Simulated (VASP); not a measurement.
A convergence study with VASP on MgF₂ (rutile): a few settings are varied, all else stays as given below, so the limit is that of these other settings. The cell's lengths are 1 % over those of the tabulated start and one atom is moved, so it is off equilibrium.

```xyz
6
Lattice="4.6662 0.0000 0.0000 0.0000 4.6662 0.0000 0.0000 0.0000 3.0805" Properties=species:S:1:pos:R:3 pbc="T T T"
Mg     0.0000     0.0000     0.0000
Mg     2.3331     2.3331     1.5402
F      1.4139     1.4139     0.0000
F      3.7470     0.9192     1.5402
F      0.9192     3.7470     1.5402
F      3.3129     3.2523     0.0000
```

These are PBE GGA, VASP's PBE PAW potentials (set 64) (plane waves; VASP 6.6.1) values and carry that method's errors. The last row used: ADDGRID = .TRUE., 600 eV cut-off, 6×6×8 Γ-centred mesh, Gaussian smearing of 0.050 eV, potentials Mg F.

Gaps are read on the run's mesh, which can miss a band edge.

```json
[
 {"setting": "ADDGRID = unset, ENCUT = 300, PREC = Low", "E (eV/atom)": "-5.3793", "pressure (GPa)": "-75.19", "largest force (eV/Å)": "0.588", "gap on the mesh (eV)": "7.065", "plane waves": "812"},
 {"setting": "ADDGRID = unset, ENCUT = 300, PREC = Normal", "E (eV/atom)": "?", "pressure (GPa)": "?", "largest force (eV/Å)": "?", "gap on the mesh (eV)": "?", "plane waves": "812"},
 {"setting": "ADDGRID = .TRUE., ENCUT = 300, PREC = Normal", "E (eV/atom)": "-5.3774", "pressure (GPa)": "-75.24", "largest force (eV/Å)": "0.608", "gap on the mesh (eV)": "7.062", "plane waves": "812"},
 {"setting": "ADDGRID = .TRUE., ENCUT = 300, PREC = Accurate", "E (eV/atom)": "-5.3667", "pressure (GPa)": "-75.62", "largest force (eV/Å)": "0.569", "gap on the mesh (eV)": "7.049", "plane waves": "812"},
 {"setting": "ADDGRID = unset, ENCUT = 400, PREC = Low", "E (eV/atom)": "-5.2741", "pressure (GPa)": "-9.47", "largest force (eV/Å)": "0.523", "gap on the mesh (eV)": "6.915", "plane waves": "1242"},
 {"setting": "ADDGRID = unset, ENCUT = 400, PREC = Normal", "E (eV/atom)": "-5.2716", "pressure (GPa)": "-9.53", "largest force (eV/Å)": "0.538", "gap on the mesh (eV)": "6.916", "plane waves": "1242"},
 {"setting": "ADDGRID = .TRUE., ENCUT = 400, PREC = Normal", "E (eV/atom)": "-5.2716", "pressure (GPa)": "-9.52", "largest force (eV/Å)": "0.536", "gap on the mesh (eV)": "6.916", "plane waves": "1242"},
 {"setting": "ADDGRID = .TRUE., ENCUT = 400, PREC = Accurate", "E (eV/atom)": "-5.2705", "pressure (GPa)": "-9.62", "largest force (eV/Å)": "0.536", "gap on the mesh (eV)": "6.916", "plane waves": "1242"},
 {"setting": "ADDGRID = unset, ENCUT = 500, PREC = Low", "E (eV/atom)": "-5.2569", "pressure (GPa)": "0.57", "largest force (eV/Å)": "0.524", "gap on the mesh (eV)": "6.891", "plane waves": "1724"},
 {"setting": "ADDGRID = unset, ENCUT = 500, PREC = Normal", "E (eV/atom)": "-5.2544", "pressure (GPa)": "0.50", "largest force (eV/Å)": "0.542", "gap on the mesh (eV)": "6.890", "plane waves": "1724"},
 {"setting": "ADDGRID = .TRUE., ENCUT = 500, PREC = Normal", "E (eV/atom)": "-5.2543", "pressure (GPa)": "0.50", "largest force (eV/Å)": "0.541", "gap on the mesh (eV)": "6.890", "plane waves": "1724"},
 {"setting": "ADDGRID = .TRUE., ENCUT = 500, PREC = Accurate", "E (eV/atom)": "-5.2543", "pressure (GPa)": "0.50", "largest force (eV/Å)": "0.541", "gap on the mesh (eV)": "6.890", "plane waves": "1724"},
 {"setting": "ADDGRID = unset, ENCUT = 600, PREC = Low", "E (eV/atom)": "-5.2586", "pressure (GPa)": "0.62", "largest force (eV/Å)": "0.525", "gap on the mesh (eV)": "6.891", "plane waves": "2268"},
 {"setting": "ADDGRID = unset, ENCUT = 600, PREC = Normal", "E (eV/atom)": "-5.2560", "pressure (GPa)": "0.56", "largest force (eV/Å)": "0.543", "gap on the mesh (eV)": "6.891", "plane waves": "2268"},
 {"setting": "ADDGRID = .TRUE., ENCUT = 600, PREC = Normal", "E (eV/atom)": "-5.2560", "pressure (GPa)": "0.55", "largest force (eV/Å)": "0.542", "gap on the mesh (eV)": "6.891", "plane waves": "2268"},
 {"setting": "ADDGRID = .TRUE., ENCUT = 600, PREC = Accurate", "E (eV/atom)": "?", "pressure (GPa)": "0.55", "largest force (eV/Å)": "0.542", "gap on the mesh (eV)": "6.891", "plane waves": "2268"}
]
```

### Question
What belongs in the gaps?

### Answer

- ADDGRID = unset, ENCUT = 300, PREC = Normal, E (eV/atom): -5.3775
- ADDGRID = unset, ENCUT = 300, PREC = Normal, pressure (GPa): -75.25
- ADDGRID = unset, ENCUT = 300, PREC = Normal, largest force (eV/Å): 0.607
- ADDGRID = unset, ENCUT = 300, PREC = Normal, gap on the mesh (eV): 7.061
- ADDGRID = .TRUE., ENCUT = 600, PREC = Accurate, E (eV/atom): -5.2559

Left out are rungs that failed or repeat a setting and relaxations that didn't move; long series are thinned to 24 rows.

The compound is MgF2 in the rutile structure. The cell was not relaxed at this level, it is distorted from the ideal structure.
